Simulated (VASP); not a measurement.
# Si16C (a cell with a defect) in VASP: molecular dynamics with PBE+D3(BJ)

Aim: the molecular dynamics of Si16C (a cell with a defect) with PBE+D3(BJ).

Program: VASP 6.6.1. These are calculated values, not measurements. Logs are shortened: lines on timing, memory, paths and dates and some standing lists are left out, and cuts for length are marked.

### 1 The cell of the first run

The cell holds a defect, 17 atoms: a = 7.679 Å, b = 7.679 Å, c = 7.679 Å, α = 60.00°, β = 60.00°, γ = 60.00°.

### 2 Molecular dynamics, PBE+D3(BJ), collinear spin, zero start

INCAR reads:

```
ALGO     = Normal         # electronic algorithm
EDIFF    = 1E-5           # SCF threshold, eV
ENCUT    = 520            # plane-wave cutoff, eV
GGA      = PE             # functional
IBRION   = 0              # ionic algorithm
ISIF     = 2              # what is computed and relaxed
ISMEAR   = -1             # smearing method
ISPIN    = 2              # spin polarisation
ISYM     = 0            
IVDW     = 12             # dispersion correction
KPAR     = 2            
LANGEVIN_GAMMA= 10 10        
LASPH    = True           # aspherical terms in the spheres
LCHARG   = False          # write CHGCAR
LORBIT   = 11             # projections on sites
LREAL    = Auto         
LWAVE    = False          # write WAVECAR
MAGMOM   = 0 0 0 0 0 0 0 0 0 0 0 0 0 0 0 0 0 # initial moments
MDALGO   = 3            
NBANDS   = 52             # bands
NCORE    = 2            
NELM     = 150            # most SCF steps
NELMIN   = 4            
NSW      = 40             # ionic steps
POTIM    = 1.5            # step
PREC     = Accurate       # precision mode
RANDOM_SEED= 148404 0 0   
SIGMA    = 0.05           # smearing width, eV
TEBEG    = 1500.0       
TEEND    = 1500.0
```

KPOINTS reads:

```
k-points
0
Gamma
  2 2 2
```

POSCAR reads:

```
Si16C
1.0
    0.0000000000      5.4300000000      5.4300000000
    5.4300000000      0.0000000000      5.4300000000
    5.4300000000      5.4300000000      0.0000000000
Si C
16 1
Direct
    0.0105837500     -0.0061795100      0.0142943400
    0.1324027400      0.1080648800      0.1514354800
    0.0222429400     -0.0244037400      0.5259056500
    0.1430777300      0.1296548600      0.6461600600
    0.0104654100      0.4813734700      0.0145461500
    0.1291073400      0.6269273700      0.1171461500
   -0.0929855700      0.5635937800      0.4627768000
    0.1427576700      0.5807525700      0.6463871800
    0.5063709200     -0.0082928300      0.0101109300
    0.6371795000      0.1155606000      0.1290059700
    0.5107599000      0.0046380500      0.5026549700
    0.6476287300      0.1080264200      0.6358905900
    0.5023958300      0.4881314400      0.0213826700
    0.6370390600      0.6182215500      0.1293377000
    0.5104944200      0.4816392700      0.5029029700
    0.5525991200      0.6460315500      0.6551731900
    0.0550286100      0.4024548600      0.6394944100
```

Potentials or basis: VASP PAW PBE potentials, release 64 (Si, C).

Command:

```console
> cat potpaw_PBE.64/Si/POTCAR potpaw_PBE.64/C/POTCAR > POTCAR
> mpirun -np 4 vasp_std > vasp.out
```

OUTCAR:

```text
EDIFF = 1E-5
   ENCUT = 520
   GGA = PE
   IBRION = 0
   ISIF = 2
   ISMEAR = -1
   ISPIN = 2
   ISYM = 0
   IVDW = 12
   LASPH = True
   LORBIT = 11
   LREAL = Auto
   NELM = 150
   NELMIN = 4
   NSW = 40
   POTIM = 1.5
   PREC = Accurate
   TEBEG = 1500.0
 IVDW          = 12

 ion  position               nearest neighbor table
   1  0.011  0.994  0.014-   6 2.31   4 2.31   2 2.34  10 2.34
   2  0.132  0.108  0.151-   1 2.34   5 2.34   9 2.35   3 2.35
   3  0.022  0.976  0.526-   2 2.35  12 2.35   8 2.48   4 2.48
   4  0.143  0.130  0.646-  17 1.83  11 2.31   1 2.31   3 2.48   7 2.86
   5  0.010  0.481  0.015-   6 2.31   8 2.31   2 2.34  14 2.34
   6  0.129  0.627  0.117-   7 2.28   5 2.31   1 2.31  13 2.35
   7  0.907  0.564  0.463-  17 1.77  16 2.28   6 2.28   4 2.86   8 2.87
   8  0.143  0.581  0.646-  17 1.83  15 2.31   5 2.31   3 2.48   7 2.87
   9  0.506  0.992  0.010-  14 2.34  10 2.34   2 2.35  12 2.35
  10  0.637  0.116  0.129-  13 2.34   9 2.34   1 2.34  11 2.34
  11  0.511  0.005  0.503-  16 2.31   4 2.31  10 2.34  12 2.35
  12  0.648  0.108  0.636-  11 2.35  15 2.35   9 2.35   3 2.35
  13  0.502  0.488  0.021-  10 2.34  14 2.34  16 2.35   6 2.35
  14  0.637  0.618  0.129-  13 2.34   9 2.34   5 2.34  15 2.34
  15  0.510  0.482  0.503-  16 2.31   8 2.31  14 2.34  12 2.35
  16  0.553  0.646  0.655-   7 2.28  11 2.31  15 2.31  13 2.35
  17  0.055  0.402  0.639-   7 1.77   4 1.83   8 1.83

IMPORTANT INFORMATION: All symmetrisations will be switched off!
NOSYMM: (Re-)initialisation of all symmetry stuff for point group C_1.

----------------------------------------------------------------------------------------

                                     Primitive cell

  volume of cell :     320.2060

  direct lattice vectors                    reciprocal lattice vectors
     0.000000000  5.430000000  5.430000000    -0.092081031  0.092081031  0.092081031
     5.430000000  0.000000000  5.430000000     0.092081031 -0.092081031  0.092081031
     5.430000000  5.430000000  0.000000000     0.092081031  0.092081031 -0.092081031

  length of vectors
     7.679179644  7.679179644  7.679179644     0.159489025  0.159489025  0.159489025

  position of ions in fractional coordinates (direct lattice)
     0.010583750  0.993820490  0.014294340
     0.132402740  0.108064880  0.151435480
     0.022242940  0.975596260  0.525905650
     0.143077730  0.129654860  0.646160060
     0.010465410  0.481373470  0.014546150
     0.129107340  0.626927370  0.117146150
[... 9 lines left out ...]
     0.552599120  0.646031550  0.655173190
     0.055028610  0.402454860  0.639494410

  ion indices of the primitive-cell ions
   primitive index   ion index
                 1           1
                 2           2
                 3           3
                 4           4
                 5           5
                 6           6
[... 9 lines left out ...]
                16          16
                17          17

----------------------------------------------------------------------------------------

 KPOINTS: k-points

Automatic generation of k-mesh.
 Grid dimensions read from file:
 generate k-points for:    2    2    2

 Generating k-lattice:

  Cartesian coordinates                     Fractional coordinates (reciprocal lattice)
    -0.046040516  0.046040516  0.046040516     0.500000000  0.000000000  0.000000000
     0.046040516 -0.046040516  0.046040516     0.000000000  0.500000000  0.000000000
     0.046040516  0.046040516 -0.046040516     0.000000000  0.000000000  0.500000000

  Length of vectors
     0.079744512  0.079744512  0.079744512

  Shift w.r.t. Gamma in fractional coordinates (k-lattice)
     0.000000000  0.000000000  0.000000000

 Subroutine IBZKPT returns following result:
 ===========================================

 Found      8 irreducible k-points:

 Following reciprocal coordinates:
            Coordinates               Weight
  0.000000  0.000000  0.000000      1.000000
  0.500000  0.000000  0.000000      1.000000
  0.000000  0.500000  0.000000      1.000000
  0.000000  0.000000  0.500000      1.000000
  0.500000  0.500000  0.500000      1.000000
  0.500000  0.500000  0.000000      1.000000
  0.000000  0.500000  0.500000      1.000000
  0.500000  0.000000  0.500000      1.000000
   k-points           NKPTS =      8   k-points in BZ     NKDIM =      8   number of bands    NBANDS=     52
   number of dos      NEDOS =    301   number of ions     NIONS =     17
   total plane-waves  NPLWV = 216000
   dimension x,y,z NGX =    60 NGY =   60 NGZ =   60
   dimension x,y,z NGXF=   120 NGYF=  120 NGZF=  120
   ions per type =              16   1
   NGX,Y,Z   is equivalent  to a cutoff of  12.99, 12.99, 12.99 a.u.
   NGXF,Y,Z  is equivalent  to a cutoff of  25.98, 25.98, 25.98 a.u.
 SYSTEM =  unknown system
   PREC   = accura    normal or accurate (medium, high low for compatibility)
   ISTART =      0    job   : 0-new  1-cont  2-samecut
   ICHARG =      2    charge: 1-file 2-atom 10-const
   ISPIN  =      2    spin polarized calculation?
   LNONCOLLINEAR =      F non collinear calculations
   LSORBIT =      F    spin-orbit coupling
   LASPH  =      T    aspherical Exc in radial PAW
   ENCUT  =  520.0 eV  38.22 Ry    6.18 a.u.  14.28 14.28 14.28*2*pi/ulx,y,z
   NELM   =    150;   NELMIN=  4; NELMDL= -5     # of ELM steps
   EDIFF  = 0.1E-04   stopping-criterion for ELM
   LREAL  =      T    real-space projection
   EDIFFG = 0.1E-03   stopping-criterion for IOM
   NSW    =     40    number of steps for IOM
   IBRION =      0    ionic relax: 0-MD 1-quasi-New 2-CG
   NFREE  =      0    steps in history (QN), initial steepest desc. (CG)
   ISIF   =      2    stress and relaxation
   ISYM   =      0    0-nonsym 1-usesym 2-fastsym
   POTIM  = 1.5000    time-step for ionic-motion
   TEBEG  = 1500.0;   TEEND  =1500.0 temperature during run
   PSTRESS=    0.0 pullay stress
   NELECT =      68.0000    total number of electrons
   NUPDOWN=      -1.0000    fix difference up-down
   EMIN   =  10.00;   EMAX   =-10.00  energy-range for DOS
   EFERMI =   0.00;   METHOD = LEGACY
   ISMEAR =    -1;   SIGMA  =   0.05  broadening in eV -4-tet -1-fermi 0-gaus
   EFERMI_NEDOS =   21; number of points for ismear=-14 and -15
   IALGO  =     38    algorithm
   IMIX   =      4    mixing-type and parameters
     AMIX     =   0.40;   BMIX     =  1.00
     AMIX_MAG =   1.60;   BMIX_MAG =  1.00
  volume/ion in A,a.u.               =      18.84       127.11
  Fermi-wavevector in a.u.,A,eV,Ry     =   0.976715  1.845724 12.979587  0.953973
  Thomas-Fermi vector in A             =   2.107356
   LORBIT       =     11    0 simple, 1 ext, 2 COOP (PROOUT), +10 PAW based schemes
   GGA     = PE    functional components
   LHFCALC =     F    Hartree Fock is set to
   AEXX    =    0.0000 exact exchange contribution
   IVDW    =    12    specifies the selected vdW correction
   LEPSILON=     F    determine dielectric tensor
   LRPA    =     F    only Hartree local field effects (RPA)
 molecular dynamics for ions
 spin polarized calculation
  energy-cutoff  :      520.00
  volume of cell :      320.21
 maximum number of plane-waves:      8646
 NGX is ok and might be reduce to    60
   NGX = 29   NGY = 29   NGZ = 29

--------------------------------------- Ionic step        1  -------------------------------------------

 number of electron      68.0000000 magnetization       0.0000422

 number of electron      68.0000000 magnetization      -0.0000296

 Free energy of the ion-electron system (eV)
  ---------------------------------------------------
  ext. energy  EPLUGINS =         0.00000000
  ---------------------------------------------------
  free energy    TOTEN  =       -91.12198145 eV

  energy without entropy =      -91.09468176  energy(sigma->0) =      -91.10833160

------------------------ aborting loop because EDIFF is reached ----------------------------------------

 Edisp (eV)   -5.32837

 E8    (eV) :    -2.1871
[... 178 lines left out ...]
  ENERGY OF THE ELECTRON-ION-THERMOSTAT SYSTEM (eV)
  ---------------------------------------------------
% ion-electron   TOTEN  =       -96.269394  see above
  kinetic energy EKIN   =         3.006278
  kin. lattice  EKIN_LAT=         0.000000  (temperature 1368.09 K)
  nose potential ES     =         0.000000
  nose kinetic   EPS    =         0.000000
  ---------------------------------------------------
  total energy   ETOTAL =       -93.263116 eV

[... ionic steps 4 to 37 ...]

--------------------------------------- Ionic step       38  -------------------------------------------

 number of electron      68.0000000 magnetization      -0.0000029

 number of electron      68.0000000 magnetization       0.0000016
[... 131 lines left out ...]
 number of electron      68.0000000 magnetization      -0.0000021

 number of electron      68.0000000 magnetization       0.0000013

 Free energy of the ion-electron system (eV)
  ---------------------------------------------------
  ext. energy  EPLUGINS =         0.00000000
  ---------------------------------------------------
  free energy    TOTEN  =       -89.26539240 eV

  energy without entropy =      -89.23906358  energy(sigma->0) =      -89.25222799

 E-fermi :   6.1579     XC(G=0):  -9.5949

 val. band max:        6.0690223310   @ k =   0.5000   0.0000   0.0000
 cond. band min:       6.2279897047   @ k =   0.5000   0.0000   0.0000
 fundamental gap:      0.1589673737
 Fermi energy:         6.1579210426

 spin component 1

 k-point     1 :       0.0000    0.0000    0.0000
  band No.  band energies     occupation
      1      -7.1230      1.00000
      2      -5.4026      1.00000
      3      -3.9195      1.00000
      4      -3.7735      1.00000
      5      -3.5998      1.00000
      6      -2.9732      1.00000
[... 381 lines left out ...]
     45       9.8971      0.00000
     46      10.0341      0.00000
 Fermi energy:         6.1579210426

 spin component 2

 k-point     1 :       0.0000    0.0000    0.0000
  band No.  band energies     occupation
      1      -7.1230      1.00000
      2      -5.4026      1.00000
      3      -3.9195      1.00000
      4      -3.7735      1.00000
      5      -3.5998      1.00000
      6      -2.9732      1.00000
[... 381 lines left out ...]
     45       9.8971      0.00000
     46      10.0341      0.00000
 [bands above 46 left out]

------------------------ aborting loop because EDIFF is reached ----------------------------------------

 Edisp (eV)   -5.33312

 E8    (eV) :    -2.1878
[... 46 lines left out ...]
  ENERGY OF THE ELECTRON-ION-THERMOSTAT SYSTEM (eV)
  ---------------------------------------------------
% ion-electron   TOTEN  =       -94.598513  see above
  kinetic energy EKIN   =         1.847114
  kin. lattice  EKIN_LAT=         0.000000  (temperature  840.58 K)
  nose potential ES     =         0.000000
  nose kinetic   EPS    =         0.000000
  ---------------------------------------------------
  total energy   ETOTAL =       -92.751399 eV

 total charge

# of ion       s       p       d       tot
------------------------------------------
    1        0.760   0.900   0.000   1.660
    2        0.754   0.890   0.000   1.644
    3        0.778   0.838   0.000   1.616
    4        0.736   0.921   0.000   1.657
    5        0.774   0.906   0.000   1.679
    6        0.763   0.913   0.000   1.676
[... 9 lines left out ...]
   16        0.757   0.973   0.000   1.730
   17        0.899   1.530   0.000   2.430
--------------------------------------------------
tot         13.002  16.382   0.000  29.384

 magnetization (x)

# of ion       s       p       d       tot
------------------------------------------
    1       -0.000  -0.000   0.000  -0.000
    2        0.000   0.000   0.000   0.000
    3       -0.000  -0.000   0.000  -0.000
    4       -0.000  -0.000   0.000  -0.000
    5       -0.000  -0.000   0.000  -0.000
    6        0.000   0.000   0.000   0.000
[... 9 lines left out ...]
   16       -0.000  -0.000   0.000  -0.000
   17        0.000   0.000   0.000   0.000
--------------------------------------------------
tot          0.000   0.000   0.000   0.000
```

It took 60 min on 4 MPI ranks of Intel Xeon Platinum 8259CL at 2.50GHz (Skylake/Cascade Lake), shared host; peak memory 0.61 GiB.

What came out:

* Valence electrons inside the program's atomic spheres: Si 1.66, 1.64, 1.62, 1.68, 1.69, 1.67, 1.72, 1.70, 1.65, 1.74, 1.73 (each value once); C 2.43
* Dispersion energy per atom: -0.314 eV

The path:
```tsv
step	potential energy change (eV)	largest force (eV/Å)	pressure (GPa)	volume (Å³)	temperature (K)
1	0.0000	0.0268	1.63	320.21	1455
2	0.0470	1.1764	1.69	320.21	1391
3	0.1810	2.3604	1.84	320.21	1368
4	0.3834	3.5328	2.07	320.21	1340
5	0.6281	4.5643	2.30	320.21	1170
6	0.8511	5.3038	2.50	320.21	951
7	1.0055	5.4578	2.60	320.21	884
8	1.0904	5.0931	2.62	320.21	940
9	1.1396	4.3114	2.57	320.21	963
10	1.1739	3.3681	2.48	320.21	904
11	1.2095	2.7841	2.36	320.21	869
12	1.2628	3.0478	2.26	320.21	805
13	1.3060	3.2932	2.16	320.21	706
14	1.3424	3.3977	2.11	320.21	691
15	1.3902	3.4661	2.11	320.21	695
16	1.4503	3.4686	2.12	320.21	635
17	1.4939	3.4692	2.12	320.21	594
18	1.5064	3.4258	2.05	320.21	575
19	1.4940	3.2927	1.98	320.21	604
20	1.4586	3.0680	1.87	320.21	677
21	1.4013	2.7699	1.69	320.21	762
22	1.3568	2.6994	1.53	320.21	832
23	1.2964	2.5146	1.29	320.21	871
24	1.2299	2.2573	1.04	320.21	894
25	1.1637	2.0123	0.77	320.21	932
26	1.1034	2.0434	0.54	320.21	960
27	1.0779	2.0524	0.39	320.21	1017
28	1.0718	1.9936	0.24	320.21	1036
29	1.1004	1.9746	0.16	320.21	1002
30	1.1636	2.0546	0.11	320.21	1010
31	1.2454	2.0586	0.12	320.21	988
32	1.3376	2.0141	0.16	320.21	944
33	1.4488	2.2371	0.23	320.21	860
34	1.5616	2.5375	0.33	320.21	755
35	1.6429	2.7722	0.40	320.21	752
36	1.6967	2.9230	0.45	320.21	821
37	1.7307	3.0028	0.50	320.21	880
38	1.7695	3.1554	0.58	320.21	888
39	1.8116	3.2975	0.67	320.21	847
40	1.8518	3.3609	0.74	320.21	841
```

Caveat: the k points lie up to 0.50 Å⁻¹ apart.
